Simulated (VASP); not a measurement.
VASP runs on Te2Pt share one base input (PBE GGA, plane waves, VASP's PBE PAW potentials (set 64)) and change the settings named in each case.

POSCAR:
```
Te2Pt
1
    3.9882800000     0.0000000000     0.0000000000
   -1.9941400000     3.4539520000     0.0000000000
    0.0000000000     0.0000000000    17.2632730000
Pt Te
1 2
Direct
  0.0000000000   0.0000000000   0.5000000000
  0.3333330000   0.6666670000   0.5945150000
  0.6666670000   0.3333330000   0.4054850000
```

File KPOINTS:
```
Automatic mesh
0
Gamma
5 5 1
0 0 0
```

**INCAR**
```
SYSTEM = Te2Pt
PREC = Accurate
ENCUT = 300
EDIFF = 1E-6
NELM = 100
ALGO = Normal
LREAL = .FALSE.
LASPH = .TRUE.
ISMEAR = 0
SIGMA = 0.1
GGA = PE
LMAXMIX = 6
LWAVE = .FALSE.
LCHARG = .FALSE.
ISIF = 2
```

POTCAR, in this order: Pt Te (PBE.64 set). Program: vasp_std.

| change | E(σ→0) (eV/atom) | −TS (eV) |
|---|---|---|
| base run | -4.3229 | -0.0086 |
| GGA = PS | -4.7508 | ___ |
| GGA_COMPAT = .FALSE., LNONCOLLINEAR = .TRUE., LSORBIT = .TRUE., MAGMOM = 0.0 0.0 0.0 0.0 0.0 0.0 0.0 0.0 0.0, program vasp_ncl | -4.5125 | -0.0086 |
| KPOINTS 8×8×1 Γ-centred mesh | -4.3448 | -0.0070 |

Question: Some entries are withheld; supply them.

Answer: 
- GGA = PS, −TS (eV): -0.0101

−TS is the Gaussian smearing term for the whole cell, not a physical entropy. It isn't converged on the 5×5×1 mesh: the denser mesh moves it about as much as the change of functional does, so that shift is no firm property of the functional. Energies of different potentials or functionals have different zeros.  The cell holds a wide vacuum, so values per volume refer to the whole cell. Unless said otherwise, spin-orbit coupling is left out, though it shifts the bands of the heavy elements here.

Left out are runs that ran out of time, are held back, or changed the cell or the kind of run, fixed moments of cells without a moment, rows past the twelfth, gaps on odd meshes, pressures of charged cells and columns that move by less than the noise.

The cell is a sheet or thin cut with vacuum, built from a generated structure and run as given, without relaxing the atoms.
